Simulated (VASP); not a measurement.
Output of a VASP run:

**OSZICAR**
```
       N       E                     dE             d eps       ncg     rms          rms(c)
DAV:   1    -0.503289228377E+02   -0.50329E+02   -0.60109E-05   748   0.510E-02    0.178E-02
DAV:   2    -0.503289186845E+02    0.41531E-05   -0.10643E-05   704   0.194E-02    0.408E-03
DAV:   3    -0.503289167403E+02    0.19442E-05   -0.39682E-06   675   0.136E-02    0.175E-03
DAV:   4    -0.503289165359E+02    0.20439E-06   -0.29824E-06   657   0.915E-03
   1 F= -.50328917E+02 E0= -.50328917E+02  d E =-.867886E-12
```

OUTCAR:
```
------------------------ aborting loop because EDIFF is reached ----------------------------------------
  FORCE on cell =-STRESS in cart. coord.  units (eV):
  Direction    XX          YY          ZZ          XY          YZ          ZX
  --------------------------------------------------------------------------------------
  Total       -2.6961727     -2.6961727     -0.1029731      0.0000000      0.0000000     -0.0000000
  in kB      -10.3063662    -10.3063662     -0.3936242      0.0000000      0.0000000     -0.0000000
  external PRESSURE =      -7.0021189 kB  Pullay stress =       0.0000000 kB
  volume of cell :      419.13
      direct lattice vectors                 reciprocal lattice vectors
     3.692948105  0.000000000  0.000000000     0.270786367  0.000000000  0.000000000
     0.000000000  3.692948105  0.000000000     0.000000000  0.270786367  0.000000000
     0.000000000  0.000000000 30.733096276     0.000000000  0.000000000  0.032538212
 POSITION                                       TOTAL-FORCE (eV/Angst)
 -----------------------------------------------------------------------------------
      0.00000      1.84647      8.96591         0.000000     -0.000000     -0.017126
      1.84647      0.00000     11.38080         0.000000     -0.000000      0.014421
      0.00000      1.84647     14.08247         0.000000     -0.000000      0.021392
      1.84647      0.00000     16.65063         0.000000      0.000000     -0.021392
      0.00000      1.84647     19.35229        -0.000000     -0.000000     -0.014421
      1.84647      0.00000     21.76718        -0.000000     -0.000000      0.017126
      0.00000      1.84647     11.47406         0.000000     -0.000000     -0.007038
      1.84647      0.00000      8.75178        -0.000000     -0.000000      0.012981
      0.00000      1.84647     16.68849         0.000000     -0.000000      0.000526
      1.84647      0.00000     14.04460         0.000000      0.000000     -0.000526
      0.00000      1.84647     21.98132         0.000000     -0.000000     -0.012981
      1.84647      0.00000     19.25904         0.000000     -0.000000      0.007038
 -----------------------------------------------------------------------------------
    total drift:                                0.000000     -0.000000      0.000000
  FREE ENERGIE OF THE ION-ELECTRON SYSTEM (eV)
  ---------------------------------------------------
  free  energy   TOTEN  =       -50.3289165359 eV

  energy  without entropy=      -50.3289165359  energy(sigma->0) =      -50.32891654

 total charge

# of ion       s       p       d       tot
------------------------------------------
    1        0.138   0.117   0.034   0.290
    2        0.136   0.125   0.038   0.299
    3        0.135   0.125   0.039   0.299
    4        0.135   0.125   0.039   0.299
    5        0.136   0.125   0.038   0.299
    6        0.138   0.117   0.034   0.290
    7        1.314   2.504   0.000   3.818
    8        1.317   2.453   0.000   3.769
    9        1.314   2.493   0.000   3.807
   10        1.314   2.493   0.000   3.807
   11        1.317   2.453   0.000   3.769
   12        1.314   2.504   0.000   3.818
--------------------------------------------------
tot          8.711  15.632   0.221  24.564
```
(Selected blocks of OUTCAR.)

### POSCAR
```
MgS(100) slab
1
    3.6929481051     0.0000000000     0.0000000000
    0.0000000000     3.6929481051     0.0000000000
    0.0000000000     0.0000000000    30.7330962758
Mg S
6 6
Direct
  0.0000000000   0.5000000000   0.2917348235
  0.5000000000   0.0000000000   0.3703109574
  1.0000000000   0.5000000000   0.4582182886
  0.5000000000   0.0000000000   0.5417817114
  1.0000000000   0.5000000000   0.6296890426
  0.5000000000   0.0000000000   0.7082651765
  0.0000000000   0.5000000000   0.3733453195
  0.5000000000   0.0000000000   0.2847672284
  0.0000000000   0.5000000000   0.5430136722
  0.5000000000   0.0000000000   0.4569863278
  0.0000000000   0.5000000000   0.7152327716
  0.5000000000   1.0000000000   0.6266546805
```

Question: Write an INCAR and KPOINTS that could have produced this output.

Answer: This is not unique; one that fits is the input of the run itself, PBE GGA, plane waves, VASP's PBE PAW potentials (set 64).

KPOINTS:
```
Regular mesh
0
Gamma
6 6 1
```

**INCAR**
```
! general
SYSTEM  =  MgS(100) slab
PREC    =  Normal
ENCUT   =  400
LREAL   =  F
LASPH   =  T

! electronic loop
EDIFF   =  1E-6   ! SCF stop (eV)
NELM    =  100
NELMIN  =  4
ALGO    =  Normal   ! blocked Davidson

! smearing
ISMEAR  =  0
SIGMA   =  0.05   ! width (eV)

! functional
GGA     =  PE   ! PBE

! output
LWAVE   =  F
LCHARG  =  F
LORBIT  =  11   ! lm-projected
LVHAR   =  T

! other
LDIPOL  =  T
IDIPOL  =  3
DIPOL   =  0.5 0.5 0.5
```

POTCAR, in this order: Mg S (PBE.64 set). Program: vasp_std. Read from the step before: WAVECAR.

The cell is a thin slab with vacuum, built from MgS (rock salt): (100) face.
